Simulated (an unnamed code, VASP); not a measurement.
# CoSi2 (CoSi2 strained to the junction's net): VASP beside the unnamed code, part 2 of 2

One calculation is typed for both programs; each brings its own data sets. How far apart do they land? The cell is generated by rule, not measured, and may not be a known phase. Of the first pair: The structure shown is the start of the unnamed-code relaxation below; VASP solves that cell, so the two are compared at the walk's first step.

VASP 6.6.1 and the unnamed code.

So far: The starting structure; the unnamed code: relaxation, PBE; VASP: single point, PBE, start cell, pair 1.

**3. VASP: single point, PBE, start cell, pair 1 (continued)**

Level of this step: PBE, no spin polarisation; plane waves and PAW (Si, Co); invented cell (VASP).

Numbers of over 12 decimals in the logs are rounded to 6 here.

From OUTCAR (step 3):

```text
ion  position               nearest neighbor table
   1  0.000  0.000  0.000-   9 2.30   7 2.35   7 2.35   7 2.35   2 2.70   2 2.70   2 2.70   6 2.70
                             6 2.70   6 2.70
   2  0.333  0.667  0.167-   8 2.30   7 2.35   7 2.35   7 2.35   1 2.70   1 2.70   1 2.70   3 2.70
                             3 2.70   3 2.70
   3  0.667  0.333  0.333-   7 2.30   8 2.35   8 2.35   8 2.35   4 2.70   4 2.70   4 2.70   2 2.70
                             2 2.70   2 2.70
   4  0.000  0.000  0.500-   9 2.30   8 2.35   8 2.35   8 2.35   3 2.70   3 2.70   3 2.70   5 2.70
                             5 2.70   5 2.70
   5  0.333  0.667  0.667-   8 2.30   9 2.35   9 2.35   9 2.35   6 2.70   6 2.70   4 2.70   4 2.70
                             4 2.70   6 2.70
   6  0.667  0.333  0.833-   7 2.30   9 2.35   9 2.35   9 2.35   5 2.70   5 2.70   1 2.70   1 2.70
                             1 2.70   5 2.70
   7  0.667  0.333  0.083-   3 2.30   6 2.30   2 2.35   2 2.35   1 2.35   1 2.35   1 2.35   2 2.35

  LATTYP: Found a hexagonal cell.
 ALAT       =     3.8400000000
 C/A-ratio  =     2.3953695312

 Subroutine GETGRP returns: Found 12 space group operations
 (whereof  6 operations were pure point group operations)

The static configuration has the point symmetry C_3v.
 The point group associated with its full space group is D_3d.

 Found     50 irreducible k-points:

   k-points           NKPTS =     50   k-points in BZ     NKDIM =     50   number of bands    NBANDS=     34

   dimension x,y,z NGX =    30 NGY =   30 NGZ =   70
   dimension x,y,z NGXF=    60 NGYF=   60 NGZF=  140

   ENCUT  =  520.0 eV  38.22 Ry    6.18 a.u.   7.14  7.14 17.10*2*pi/ulx,y,z

   NELECT =      51.0000    total number of electrons

 k-points in reciprocal lattice and weights: Automatic mesh
   0.00000000  0.00000000  0.00000000       0.002
   0.08333333 -0.00000000  0.00000000       0.014
   0.16666667  0.00000000  0.00000000       0.014
   0.25000000  0.00000000  0.00000000       0.014
   0.33333333  0.00000000  0.00000000       0.014
   0.41666667  0.00000000  0.00000000       0.014
   0.50000000  0.00000000  0.00000000       0.007
   0.08333333  0.08333333  0.00000000       0.014
   0.16666667  0.08333333  0.00000000       0.028
[...]
-0.25000000 -0.41666667  0.33333333       0.028
   0.33333333  0.33333333  0.33333333       0.009

 average (electrostatic) potential at core
       1 -79.7317       2 -79.7317       3 -79.7317       4 -79.7317       5 -79.7317
       6 -79.7317       7 -78.4883       8 -78.4883       9 -78.4884

 E-fermi :   9.8280

 k-point     1 :       0.0000    0.0000    0.0000
  band No.  band energies     occupation
    ...
     16       7.8790      2.00000
     17       7.9925      2.00000
     18       7.9925      2.00000
     19       8.2133      2.00000
     20       8.2133      2.00000
     21      10.2054      0.04489
     22      10.2054      0.04489
     23      10.2054      0.04489
     24      10.2054      0.04489
     25      10.3807      0.00792
    ...

 k-point     2 :       0.0833   -0.0000    0.0000
  band No.  band energies     occupation
    ...
     18       8.1138      2.00000
     19       8.1660      2.00000
     20       8.1681      2.00000
     21       9.5685      1.86108
     22       9.7101      1.52943
     23      10.2098      0.04300
     24      10.4706      0.00323
     25      10.4740      0.00312
     26      11.8993      0.00000
     27      11.9893      0.00000
    ...

 k-point     3 :       0.1667    0.0000    0.0000
  band No.  band energies     occupation
    ...
     19       8.2469      2.00000
     20       8.2801      2.00000
     21       9.0434      1.99922
     22       9.1804      1.99692
     23       9.7606      1.32488
     24      10.1629      0.06784
     25      10.3910      0.00715
     26      11.2477      0.00000
     27      11.3114      0.00000
     28      11.6977      0.00000
    ...

  Total       -3.7153025     -3.7153035      1.0950035     -0.0000000      0.0000000      0.0000000
  in kB      -50.6766481    -50.6766618     14.9358250     -0.0000000      0.0000000      0.0000000
  external PRESSURE =     -28.8058283 kB  Pullay stress =       0.0000000 kB

  energy-cutoff  :      520.00
  volume of cell :      117.46
      direct lattice vectors                 reciprocal lattice vectors
     3.840000000  0.000000000  0.000000000     0.260416667  0.150351612  0.000000000
    -1.920000000  3.325538000  0.000000000     0.000000000  0.300703225  0.000000000
     0.000000000  0.000000000  9.198219000     0.000000000  0.000000000  0.108716698

 POSITION                                       TOTAL-FORCE (eV/Angst)
 -----------------------------------------------------------------------------------
      0.00000      0.00000      0.00000        -0.000000      0.000000      0.227544
      0.00000      2.21702      1.53304         0.000000     -0.000000     -0.227544
      1.92000      1.10851      3.06607        -0.000000      0.000000      0.227544
      0.00000      0.00000      4.59911        -0.000000     -0.000000     -0.227544
      0.00000      2.21702      6.13215        -0.000000      0.000000      0.227544
      1.92000      1.10851      7.66518         0.000000     -0.000000     -0.227544
      1.92000      1.10851      0.76652        -0.000000     -0.000000     -0.000000
      0.00000      2.21702      3.83259         0.000000     -0.000000     -0.000000
      0.00000      0.00000      6.89866        -0.000000     -0.000000     -0.000000
 -----------------------------------------------------------------------------------
    total drift:                                0.000000     -0.000000     -0.000000

  FREE ENERGIE OF THE ION-ELECTRON SYSTEM (eV)
  ---------------------------------------------------
  free  energy   TOTEN  =       -57.9033384275 eV

  energy  without entropy=      -57.8035300617  energy(sigma->0) =      -57.85343424

 total charge
# of ion       s       p       d       tot
------------------------------------------
    1        0.718   0.860   0.000   1.578
    2        0.718   0.860   0.000   1.578
    3        0.718   0.860   0.000   1.578
    4        0.718   0.860   0.000   1.578
    5        0.718   0.860   0.000   1.578
    6        0.718   0.860   0.000   1.578
    7        0.531   0.697   7.576   8.804
    8        0.531   0.697   7.576   8.804
    9        0.531   0.697   7.576   8.804
--------------------------------------------------
tot          5.903   7.252  22.729  35.884

[... 3 further parts left out ...]
```

The run ends at a pressure of -2.88 GPa, with forces up to 0.23 eV/Å.

**4. Differences**

Known differences besides the potentials themselves: the data sets hold 75 valence electrons in the unnamed code (on its default PAW (the set named soft_2) files) and 51 in VASP; the cutoff is 420 eV in the unnamed code and 520 eV in VASP. Total energies have different zeros and are not compared.

Forces (eV/Å; atoms numbered as in POSCAR):

```tsv
atom	unnamed code x, y, z	VASP x, y, z
Si1	0.000, 0.000, 0.228	0.000, 0.000, 0.228
Si2	0.000, 0.000, -0.228	0.000, 0.000, -0.228
Si3	0.000, 0.000, 0.228	0.000, 0.000, 0.228
Si4	0.000, 0.000, -0.228	0.000, 0.000, -0.228
Si5	0.000, 0.000, 0.228	0.000, 0.000, 0.228
Si6	0.000, 0.000, -0.228	0.000, 0.000, -0.228
Co7	0.000, 0.000, 0.000	0.000, 0.000, 0.000
Co8	0.000, 0.000, 0.000	0.000, 0.000, 0.000
Co9	0.000, 0.000, 0.000	0.000, 0.000, 0.000
```

The forces differ by 0.1 meV/Å r.m.s., which is 0.1 % of the r.m.s. force of 0.107 eV/Å (both taken over all components).

**5. The unnamed code: relaxation, PBE**

This run makes the geometry at which the two programs are then compared.

The structure compared here is the end of the unnamed-code relaxation.

This is the run of step 2 again, met here at its other cell.

**6. VASP: single point, PBE, cell relaxed in part, pair 2**

The same cell, functional, mesh and smearing now go to VASP, with its own data sets.

Input file INCAR:

```
SYSTEM = CoSi2
PREC = Accurate
ENCUT = 600
EDIFF = 1E-06
NELM = 120
ISMEAR = -1
SIGMA = 0.1
LREAL = .FALSE.
ALGO = Normal
GGA = PE
NBANDS = 34
LASPH = .TRUE.
LORBIT = 11
LWAVE = .FALSE.
LCHARG = .FALSE.
ISIF = 2
GGA_COMPAT = .FALSE.
KPAR = 2
```

Input file POSCAR:

```
CoSi2
1.0
    3.8400000000      0.0000000000      0.0000000000
   -1.9200000000      3.3255375505      0.0000000000
    0.0000000000      0.0000000000      9.1965578691
Si Co
6 3
Direct
    0.0000000000      0.0000000000      0.0021850378
    0.3333333333      0.6666666667      0.1644816288
    0.6666666667      0.3333333333      0.3355183712
    0.0000000000      0.0000000000      0.4978149622
    0.3333333333      0.6666666667      0.6688517045
    0.6666666667      0.3333333333      0.8311482955
    0.6666666667      0.3333333333      0.0833333333
    0.3333333333      0.6666666667      0.4166666667
    0.0000000000      0.0000000000      0.7500000000
```

Input file KPOINTS:

```
Automatic mesh
0
Gamma
12 12 3
0 0 0
```

The projector-augmented-wave data sets are Si and Co (PBE family, release 64).

Launch:

```bash
> mpirun -np 2 vasp_std
```

Output:

```text
[... set-up lines as in an earlier step ...]
 entering main loop
       N       E                     dE             d eps       ncg     rms          rms(c)
DAV:   1     0.345161912864E+03    0.34516E+03   -0.23013E+04  3400   0.169E+03
DAV:   2    -0.316913553464E+02   -0.37685E+03   -0.36183E+03  3400   0.364E+02
DAV:   3    -0.608732820131E+02   -0.29182E+02   -0.27724E+02  4058   0.115E+02
DAV:   4    -0.621500961290E+02   -0.12768E+01   -0.12635E+01  4286   0.225E+01
[...]
DAV:  14    -0.579166516811E+02    0.67292E-04   -0.26464E-04  5228   0.210E-01    0.216E-02
DAV:  15    -0.579166537142E+02   -0.20331E-05   -0.15532E-05  3952   0.196E-02    0.704E-03
DAV:  16    -0.579166545457E+02   -0.83152E-06   -0.40812E-07  2128   0.630E-03
   1 F= -.57916655E+02 E0= -.57866940E+02  d E =-.994295E-01
```

From OUTCAR (step 6):

```text
  Total       -3.2032207     -3.2032207     -0.0980468      0.0000000     -0.0000000      0.0000000
  in kB      -43.6997604    -43.6997604     -1.3375987      0.0000000     -0.0000000      0.0000000
  external PRESSURE =     -29.5790398 kB  Pullay stress =       0.0000000 kB

 POSITION                                       TOTAL-FORCE (eV/Angst)
 -----------------------------------------------------------------------------------
      0.00000      0.00000      0.02009         0.000000     -0.000000      0.000314
     -0.00000      2.21703      1.51266        -0.000000     -0.000000     -0.000314
      1.92000      1.10851      3.08561         0.000000     -0.000000      0.000314
      0.00000      0.00000      4.57818        -0.000000      0.000000     -0.000314
     -0.00000      2.21703      6.15113         0.000000     -0.000000      0.000314
      1.92000      1.10851      7.64370        -0.000000      0.000000     -0.000314
      1.92000      1.10851      0.76638         0.000000      0.000000      0.000000
     -0.00000      2.21703      3.83190        -0.000000     -0.000000      0.000000
      0.00000      0.00000      6.89742         0.000000     -0.000000      0.000000
 -----------------------------------------------------------------------------------
    total drift:                                0.000000     -0.000000      0.000000

  FREE ENERGIE OF THE ION-ELECTRON SYSTEM (eV)
  ---------------------------------------------------
  free  energy   TOTEN  =       -57.9166545457 eV

  energy  without entropy=      -57.8172250194  energy(sigma->0) =      -57.86693978

[... 1 part as in an earlier step ...]

[... 2 further parts left out ...]
[key lines of the parts left out:]
E-fermi :   9.8289
```

The run ends at a pressure of -2.96 GPa, with forces up to 3.1e-4 eV/Å.

**7. Comparison**

What differs besides the data sets and the points named for the pairs above, as far as they apply: the data sets hold 75 valence electrons in the unnamed code (on its default PAW (the set named soft_2) files) and 51 in VASP; the cutoff is 420 eV in the unnamed code and 600 eV in VASP; the unnamed code's pressure holds a Pulay correction, VASP's none. Total energies have different zeros and are not compared.

The two programs side by side:

```tsv
quantity	unnamed code	VASP	difference
pressure (GPa)	-2.83	-2.96	+0.13
```

**8. Outcome**

```yaml
r_m_s_force_difference_single_point_pbe_start_cell_pair_1: 0.13 meV/Å
difference_in_pressure_single_point_pbe_cell_relaxed_in_part_pair_2: 0.13 GPa
```

**Reading.** The difference in pressure is 0.13 GPa (single point, PBE, cell relaxed in part, pair 2), within the 1 GPa picked in this series as the mark of a large difference. The data sets hold unlike numbers of valence electrons (75 in the unnamed code and 51 in VASP), so part of the differences may come from the potentials. How closely two codes agree says nothing of how well the functional describes the real material.

[Lines on the potential files, build, host, timing and source positions are cut from VASP's logs without a mark.]

[Logs are printed without paths, hosts, clocks, repeated set-up lines and the standing remarks that a program may print on its own settings, such as how far it seeks lower states.]

[Hosts, paths, dates, database ids (printed as entryN), source tags and the programs' standing remarks are cut or masked in the printed files.]

[VASP runs that did not converge can be left out without a line of their own.]
